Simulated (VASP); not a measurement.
MgCdTe₂ (space group P-4m2, an ordered model cell of the zinc-blende alloy (Cd,Mg)Te): the formation energy from VASP (plane waves, PAW) at several levels of theory. The references are the elements' solids at the same level; no temperature or zero-point terms are added.    Spin-orbit coupling is left out, though tellurium is heavy enough for it to shift the formation energy somewhat.

```tsv
level	formation energy (eV/atom)
LDA	-0.604
PBEsol	-0.598
```

The cell of the LDA run:

Space group P-4m2 (No. 115); a = 4.524 Å, b = 4.524 Å, c = 6.339 Å, α = 90.00°, β = 90.00°, γ = 90.00°

| atom | site | symmetry | x | y | z |
|---|---|---|---|---|---|
| Mg | 1c | -4m2 | 0.5000 | 0.5000 | 0.5000 |
| Cd | 1a | -4m2 | 0.0000 | 0.0000 | 0.0000 |
| Te | 2g | 2mm. | 0.0000 | 0.5000 | 0.2543 |

Only levels that ran to the end are used. Left out are those held back, those with too coarse a band path, GW runs whose mesh misses a band edge, hybrids' fits of cells that aren't cubic and levels without matching references; a question may draw on a part of the rest.
